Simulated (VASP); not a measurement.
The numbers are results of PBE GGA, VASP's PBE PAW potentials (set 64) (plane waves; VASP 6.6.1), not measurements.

VASP input:

**INCAR**
```
! general
SYSTEM  = TiSe2
PREC    = Accurate
ENCUT   = 530   ! plane-wave cut-off (eV)
LREAL   = F   ! projection in real space or not
LASPH   = T   ! aspherical one-centre terms

! electronic loop
EDIFF   = 1E-7   ! SCF stop (eV)
NELM    = 100   ! most electronic steps
ALGO    = Normal   ! blocked Davidson
LMAXMIX = 4   ! l cut-off of mixed one-centre charges

! smearing
ISMEAR  = 1   ! Methfessel-Paxton
SIGMA   = 0.1   ! width (eV)

! functional
GGA     = PE   ! PBE

! ions
IBRION  = 6   ! finite differences
NSW     = 1   ! most ionic steps
ISIF    = 3
POTIM   = 0.015   ! step
NFREE   = 2

! output
LWAVE   = F
LCHARG  = F

! other
KBLOWUP = F
```

File KPOINTS:
```
Automatic
0
gamma
9 9 4
0 0 0
```

**POSCAR**
```
TiSe2
1
    1.7701073043    -3.0659158563     0.0000000000
    1.7701073043     3.0659158563     0.0000000000
   -0.0000000000     0.0000000000     6.5590926746
Ti Se
1 2
Direct
  0.0000000000   0.0000000000   0.0000000000
  0.3333330000   0.6666670000   0.2361945478
  0.6666670000   0.3333330000   0.7638054522
```

POTCAR, in this order: Ti_sv Se (PBE.64 set). Program: vasp_std.

Output

### OUTCAR
```
 ion  position               nearest neighbor table
   1  0.000  0.000  0.000-   2 2.56   3 2.56   3 2.56   2 2.56   3 2.56   2 2.56
   2  0.333  0.667  0.236-   1 2.56   1 2.56   1 2.56
   3  0.667  0.333  0.764-   1 2.56   1 2.56   1 2.56
  LATTYP: Found a hexagonal cell.
 ALAT       =     3.5402146696
 C/A-ratio  =     1.8527386859
 Subroutine PRICEL returns:
 Original cell was already a primitive cell.
 Subroutine GETGRP returns: Found 12 space group operations
The static configuration has the point symmetry D_3d.
The dynamic configuration has the point symmetry D_3d.
 Subroutine INISYM returns: Found 12 space group operations
 Subroutine IBZKPT returns following result:
 Found     43 irreducible k-points:

 Following reciprocal coordinates:
            Coordinates               Weight
  0.000000  0.000000  0.000000      1.000000
  0.111111  0.000000  0.000000      6.000000
  0.222222 -0.000000  0.000000      6.000000
  0.333333 -0.000000  0.000000      6.000000
  0.444444 -0.000000  0.000000      6.000000
  0.111111  0.111111  0.000000      6.000000
  0.222222  0.111111  0.000000     12.000000
...
```

OUTCAR:
```


   1 f  =    8.589026 THz    53.966441 2PiTHz  286.499065 cm-1    35.521341 meV

   2 f  =    5.784362 THz    36.344216 2PiTHz  192.945534 cm-1    23.922187 meV

   3 f  =    4.316426 THz    27.120902 2PiTHz  143.980461 cm-1    17.851294 meV

   4 f  =    4.316426 THz    27.120902 2PiTHz  143.980458 cm-1    17.851294 meV

   5 f  =    3.980226 THz    25.008500 2PiTHz  132.766060 cm-1    16.460886 meV

   6 f  =    3.980226 THz    25.008499 2PiTHz  132.766057 cm-1    16.460886 meV

   7 f/i=    0.000154 THz     0.000969 2PiTHz    0.005147 cm-1     0.000638 meV

   8 f/i=    0.000154 THz     0.000969 2PiTHz    0.005147 cm-1     0.000638 meV

   9 f/i=    0.001497 THz     0.009403 2PiTHz    0.049920 cm-1     0.006189 meV

 ELASTIC MODULI CONTR FROM IONIC RELAXATION (kBar)
 Direction    XX          YY          ZZ          XY          YZ          ZX
 --------------------------------------------------------------------------------
 XX        -251.6281   -167.5800   -481.3955     -0.0000   -150.1706     -0.0000
 YY        -167.5800   -251.6281   -481.3956     -0.0000    150.1706     -0.0000
 ZZ        -481.3955   -481.3956  -1105.6164     -0.0000     -0.0000     -0.0000
 XY          -0.0000     -0.0000     -0.0000    -42.0241      0.0000   -150.1704
 YZ        -150.1706    150.1706     -0.0000      0.0000   -536.6263      0.0000
 ZX          -0.0000     -0.0000     -0.0000   -150.1704      0.0000   -536.6244
 --------------------------------------------------------------------------------

 TOTAL ELASTIC MODULI (kBar)
 Direction    XX          YY          ZZ          XY          YZ          ZX
 --------------------------------------------------------------------------------
 XX        1078.3728    249.3830     25.7326     -0.0000      6.8547     -0.0000
 YY         249.3830   1078.3729     25.7326     -0.0000     -6.8547     -0.0000
 ZZ          25.7326     25.7326     81.6181     -0.0000     -0.0000     -0.0000
 XY          -0.0000     -0.0000     -0.0000    414.4949      0.0000      6.8549
 YZ           6.8547     -6.8547     -0.0000      0.0000     30.4764      0.0000
 ZX          -0.0000     -0.0000     -0.0000      6.8549      0.0000     30.4773
 --------------------------------------------------------------------------------
```
(Selected blocks of OUTCAR.)

Tensors are in the Cartesian frame of the cell as typed. Without a dispersion term in the relaxation, distances and binding between the weakly bound layers, chains or molecules are unreliable, and so is what depends on them. Finite-difference elastic constants of metals are sensitive to mesh and smearing; shear constants can be off by tens of GPa.

The compound is TiSe2 in the 1T layered structure. It was relaxed first, which changed the volume by +9 %.
